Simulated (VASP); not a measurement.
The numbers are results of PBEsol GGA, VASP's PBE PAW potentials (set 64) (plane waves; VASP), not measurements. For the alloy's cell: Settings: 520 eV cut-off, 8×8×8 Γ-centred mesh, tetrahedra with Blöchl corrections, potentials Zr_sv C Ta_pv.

| end member | E (eV/atom) | V (Å³/atom) | gap (eV) |
|---|---|---|---|
| TaC (rock salt) | -11.7604 | 10.97 | 0.00 |
| ZrC (rock salt) | -10.2863 | 12.75 | 0.00 |

An ordered cell with a fraction 0.25 of the second end member relaxes to

```
Ta3ZrC4
1.0
    4.49176     0.00000     0.00000
    0.00000     4.49176     0.00000
    0.00000     0.00000     4.49176
Zr C Ta
1 4 3
Direct
  0.00000   0.00000   0.00000
  0.50000   0.50000   0.50000
  0.00000   0.00000   0.50000
  0.00000   0.50000   0.00000
  0.50000   0.00000   0.00000
  0.50000   0.50000   0.00000
  0.50000   0.00000   0.50000
  0.00000   0.50000   0.50000
```

Unless said otherwise, spin-orbit coupling is left out, though it shifts the bands of the heavy elements here.

Q: Estimate the mixing energy, the deviation from a linear volume and the gap.

A: Its energy is -11.4000 eV/atom, so the mixing energy is -8 meV/atom. The volume of 11.33 Å³/atom lies -0.7 % from the linear mean. The cell is without a gap at this level.
